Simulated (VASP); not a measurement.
Level of theory: LDA (Ceperley-Alder, Perdew-Zunger), VASP's LDA PAW potentials (set 64) (plane waves; VASP 6.6.1).

The input files of a VASP run:

File POSCAR:
```
NiGe
1
    5.3296500000     0.0000000000     0.0000000000
    0.0000000000     3.4509200000     0.0000000000
    0.0000000000     0.0000000000     5.7707300000
Ni Ge
4 4
Direct
  0.5055400000   0.2500000000   0.6907300000
  0.4944600000   0.7500000000   0.3092700000
  0.9944600000   0.7500000000   0.1907300000
  0.0055400000   0.2500000000   0.8092700000
  0.6896600000   0.2500000000   0.0869800000
  0.3103400000   0.7500000000   0.9130200000
  0.8103400000   0.7500000000   0.5869800000
  0.1896600000   0.2500000000   0.4130200000
```

### INCAR
```
SYSTEM  =  NiGe
PREC  =  Accurate; ENCUT  =  300; LREAL  =  .FALSE.
LASPH  =  .TRUE.
EDIFF  =  1E-6; NELM  =  100; ALGO  =  Normal
LMAXMIX  =  4
ISMEAR  =  -1; SIGMA  =  0.05
ISPIN  =  2
ISIF  =  2
LWAVE  =  .FALSE.; LCHARG  =  .FALSE.; LORBIT  =  11
```

File KPOINTS:
```
Automatic mesh
0
Gamma
3 5 3
0.5 0.5 0.5
```

POTCAR, in this order: Ni Ge_d (LDA.64 set). Program: vasp_std. The INCAR's line for the spin-polarised start is left out here.

Output

OSZICAR:
```
       N       E                     dE             d eps       ncg     rms          rms(c)
DAV:   1     0.835024989344E+03    0.83502E+03   -0.29296E+04  3184   0.317E+03
DAV:   2     0.106152444554E+03   -0.72887E+03   -0.69952E+03  2736   0.776E+02
DAV:   3    -0.459743431757E+02   -0.15213E+03   -0.14665E+03  2754   0.222E+02
DAV:   4    -0.550373513666E+02   -0.90630E+01   -0.89596E+01  3077   0.625E+01
DAV:   5    -0.552205476865E+02   -0.18320E+00   -0.18298E+00  2956   0.959E+00    0.224E+01
DAV:   6    -0.614806178213E+02   -0.62601E+01   -0.85348E+01  3009   0.891E+01    0.301E+01
DAV:   7    -0.502719590718E+02    0.11209E+02   -0.29468E+01  2909   0.601E+01    0.342E+00
DAV:   8    -0.503646089216E+02   -0.92650E-01   -0.36629E+00  3207   0.113E+01    0.344E+00
DAV:   9    -0.502602192279E+02    0.10439E+00   -0.62956E-01  3066   0.726E+00    0.490E-01
DAV:  10    -0.502595720215E+02    0.64721E-03   -0.43868E-02  2932   0.202E+00    0.292E-01
DAV:  11    -0.502589123711E+02    0.65965E-03   -0.29861E-03  3768   0.452E-01    0.125E-01
DAV:  12    -0.502589388497E+02   -0.26479E-04   -0.29410E-04  3075   0.119E-01    0.542E-02
DAV:  13    -0.502589226692E+02    0.16180E-04   -0.32472E-05  3562   0.576E-02    0.202E-02
DAV:  14    -0.502589197145E+02    0.29547E-05   -0.13845E-05  3338   0.267E-02    0.449E-03
DAV:  15    -0.502589198092E+02   -0.94653E-07   -0.20790E-06  1921   0.997E-03
   1 F= -.50258920E+02 E0= -.50246963E+02  d E =-.239145E-01  mag=     0.0000
```

OUTCAR:
```
------------------------ aborting loop because EDIFF is reached ----------------------------------------
  FORCE on cell =-STRESS in cart. coord.  units (eV):
  Direction    XX          YY          ZZ          XY          YZ          ZX
  --------------------------------------------------------------------------------------
  Total       -5.1994936     -5.1277632     -4.3985414      0.0000000      0.0000000      0.0000000
  in kB      -78.4887290    -77.4059248    -66.3979901      0.0000000      0.0000000      0.0000000
  external PRESSURE =     -74.0975480 kB  Pullay stress =       0.0000000 kB
  volume of cell :      106.14
      direct lattice vectors                 reciprocal lattice vectors
     5.329650000  0.000000000  0.000000000     0.187629582  0.000000000  0.000000000
     0.000000000  3.450920000  0.000000000     0.000000000  0.289777798  0.000000000
     0.000000000  0.000000000  5.770730000     0.000000000  0.000000000  0.173288301
 POSITION                                       TOTAL-FORCE (eV/Angst)
 -----------------------------------------------------------------------------------
      2.69435      0.86273      3.98602         0.007382      0.000000     -0.003329
      2.63530      2.58819      1.78471        -0.007382      0.000000      0.003329
      5.30012      2.58819      1.10065        -0.007382     -0.000000     -0.003329
      0.02953      0.86273      4.67008         0.007382     -0.000000      0.003329
      3.67565      0.86273      0.50194         0.093654     -0.000000      0.046141
      1.65400      2.58819      5.26879        -0.093654     -0.000000     -0.046141
      4.31883      2.58819      3.38730        -0.093654     -0.000000      0.046141
      1.01082      0.86273      2.38343         0.093654     -0.000000     -0.046141
 -----------------------------------------------------------------------------------
    total drift:                                0.000000     -0.000000      0.000000
  FREE ENERGIE OF THE ION-ELECTRON SYSTEM (eV)
  ---------------------------------------------------
  free  energy   TOTEN  =       -50.2589198092 eV

  energy  without entropy=      -50.2350053516  energy(sigma->0) =      -50.24696258

 total charge

# of ion       s       p       d       tot
------------------------------------------
    1        0.465   0.541   8.455   9.462
    2        0.465   0.541   8.455   9.462
    3        0.465   0.541   8.455   9.462
    4        0.465   0.541   8.455   9.462
    5        1.151   1.204  10.088  12.444
    6        1.151   1.204  10.088  12.444
    7        1.151   1.204  10.088  12.444
    8        1.151   1.204  10.088  12.444
--------------------------------------------------
tot          6.465   6.982  74.173  87.620

 magnetization (x)

# of ion       s       p       d       tot
------------------------------------------
    1        0.000  -0.000   0.000   0.000
    2        0.000  -0.000   0.000   0.000
    3        0.000  -0.000   0.000   0.000
    4        0.000  -0.000   0.000   0.000
    5        0.000  -0.000   0.000  -0.000
    6        0.000  -0.000   0.000  -0.000
    7        0.000  -0.000   0.000  -0.000
    8        0.000  -0.000   0.000  -0.000
--------------------------------------------------
tot          0.000  -0.000   0.000   0.000
```
(Selected blocks of OUTCAR.)

At this cut-off the stress carries a Pulay error, which pulls relaxed volumes low. The run starts from small parallel moments of 0.1 μB on each Ni and none on Ge.

The structure comes from a computed database's NiGe entry; how it stands against other phases isn't given here. The cell was not relaxed at this level. The k-mesh is coarse (spacing up to 0.39 per Å, 2π included), so the numbers may not be converged in it. The run is one of a series of settings (here ISPIN = 2 with starting moments, where the base run is not spin-polarised), some of them coarse on purpose.
